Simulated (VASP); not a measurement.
All values below come from PBEsol GGA, VASP's PBE PAW potentials (set 64) (plane waves; VASP).

Input for VASP

### KPOINTS
```
Automatic mesh
0
Gamma
16 16 14
0 0 0
```

POSCAR:
```
WN
1.0
  2.8452101641   0.0000000000   0.0000000000
 -1.4226050821   2.4640243070   0.0000000000
  0.0000000000   0.0000000000   2.8810063573
W N
1 1
Cartesian
  0.0000000000   0.0000000000   0.0000000000
  1.4226065046   0.8213406143   1.4405031786
```

**INCAR**
```
! general
SYSTEM  = WN
PREC    = Accurate
ENCUT   = 520
LREAL   = .False.
LASPH   = .True.

! electronic loop
EDIFF   = 1E-7
NELM    = 100
ALGO    = Normal
LMAXMIX = 6

! smearing
ISMEAR  = -5

! functional
GGA     = PS

! ions
ISIF    = 2

! output
LWAVE   = .False.
LCHARG  = .True.
LORBIT  = 11
NEDOS   = 601
```

POTCAR, in this order: W_sv N (PBE.64 set). Program: vasp_std.

The run wrote:

File OSZICAR:
```
       N       E                     dE             d eps       ncg     rms          rms(c)
DAV:   1     0.128860285424E+03    0.12886E+03   -0.10287E+04  6240   0.161E+03
DAV:   2    -0.200275970810E+02   -0.14889E+03   -0.14586E+03  7320   0.412E+02
DAV:   3    -0.251098470575E+02   -0.50822E+01   -0.50219E+01  7569   0.736E+01
DAV:   4    -0.251675386844E+02   -0.57692E-01   -0.57679E-01  6988   0.770E+00
DAV:   5    -0.251681193782E+02   -0.58069E-03   -0.58285E-03  7248   0.694E-01    0.305E+01
DAV:   6    -0.231293369678E+02    0.20388E+01   -0.97124E+00  7567   0.308E+01    0.114E+01
DAV:   7    -0.229640769422E+02    0.16526E+00   -0.73311E-01  7174   0.779E+00    0.778E+00
DAV:   8    -0.229277423042E+02    0.36335E-01   -0.11191E-01  6870   0.367E+00    0.492E-01
DAV:   9    -0.229265838927E+02    0.11584E-02   -0.51011E-03  6661   0.742E-01    0.232E-01
DAV:  10    -0.229264104550E+02    0.17344E-03   -0.59072E-04  7240   0.330E-01    0.328E-02
DAV:  11    -0.229264057571E+02    0.46979E-05   -0.27992E-05  7006   0.684E-02    0.134E-02
DAV:  12    -0.229264076082E+02   -0.18511E-05   -0.22270E-06  7079   0.154E-02    0.192E-03
DAV:  13    -0.229264073857E+02    0.22249E-06   -0.83219E-08  3403   0.331E-03    0.561E-04
DAV:  14    -0.229264073066E+02    0.79155E-07   -0.16230E-08  3205   0.147E-03
   1 F= -.22926407E+02 E0= -.22926407E+02  d E =0.000000E+00
```

**OUTCAR**
```
------------------------ aborting loop because EDIFF is reached ----------------------------------------
  FORCE on cell =-STRESS in cart. coord.  units (eV):
  Direction    XX          YY          ZZ          XY          YZ          ZX
  --------------------------------------------------------------------------------------
  Total        0.0124705      0.0124705     -0.0138783     -0.0000000      0.0000000     -0.0000000
  in kB        0.9892173      0.9892173     -1.1008845     -0.0000000      0.0000000     -0.0000000
  external PRESSURE =       0.2925167 kB  Pullay stress =       0.0000000 kB
  volume of cell :       20.20
      direct lattice vectors                 reciprocal lattice vectors
     2.845210164  0.000000000  0.000000000     0.351467885  0.202920076  0.000000000
    -1.422605082  2.464024307  0.000000000     0.000000000  0.405840152  0.000000000
     0.000000000  0.000000000  2.881006357     0.000000000  0.000000000  0.347100935
  FREE ENERGIE OF THE ION-ELECTRON SYSTEM (eV)
  ---------------------------------------------------
  free  energy   TOTEN  =       -22.9264073066 eV

  energy  without entropy=      -22.9264073066  energy(sigma->0) =      -22.92640731

 total charge

# of ion       s       p       d       tot
------------------------------------------
    1        2.310   6.365   3.490  12.164
    2        1.221   2.478   0.000   3.699
--------------------------------------------------
tot          3.530   8.843   3.490  15.864
```
(Selected blocks of OUTCAR.)

### OUTCAR
```
 val. band max:       13.2778466148   @ k =   0.2500   0.0000   0.1429

 cond. band min:      13.1672750854   @ k =   0.1875   0.0000   0.2143


 Fermi energy:        13.2486757704

 k-point     1 :       0.0000    0.0000    0.0000
  band No.  band energies     occupation
      1     -62.4626      2.00000
      2     -26.7196      2.00000
      3     -26.1918      2.00000
      4     -26.1918      2.00000
      5      -6.3728      2.00000
      6       6.7432      2.00000
      7       7.0903      2.00000
      8       7.0903      2.00000
      9       8.5982      2.00000
     10      14.5367      0.00000
     11      14.6785      0.00000
     12      14.8831      0.00000
     13      14.8831      0.00000

 k-point     2 :       0.0625    0.0000    0.0000
  band No.  band energies     occupation
      1     -62.4597      2.00000
      2     -26.7142      2.00000
      3     -26.2331      2.00000
      4     -26.2008      2.00000
      5      -6.2862      2.00000
      6       6.6916      2.00000
      7       7.0087      2.00000
      8       7.1612      2.00000
      9       8.4446      2.00000
     10      14.5906      0.00000
     11      14.6357      0.00000
     12      14.8320      0.00000
     13      14.8836      0.00000

 k-point     3 :       0.1250    0.0000    0.0000
  band No.  band energies     occupation
      1     -62.4514      2.00000
      2     -26.6988      2.00000
      3     -26.3494      2.00000
      4     -26.2265      2.00000
      5      -6.0367      2.00000
      6       6.1531      2.00000
      7       7.2420      2.00000
      8       7.3605      2.00000
      9       8.0482      2.00000
     10      14.1706      0.00000
     11      14.5163      0.00000
     12      14.9024      0.00000
     13      15.2140      0.00000

 k-point     4 :       0.1875    0.0000    0.0000
  band No.  band energies     occupation
      1     -62.4389      2.00000
      2     -26.6757      2.00000
      3     -26.5199      2.00000
...
```

For a metal the tetrahedron method with Blöchl corrections gives inexact stress and forces. Unless said otherwise, spin-orbit coupling is left out, though it shifts the bands of the heavy elements here.

The structure was generated: WN was put into the WC type (P-6m2), which need not be its known phase. It was relaxed first. The electron count is odd and the run is not spin-polarised, which forces a metal.
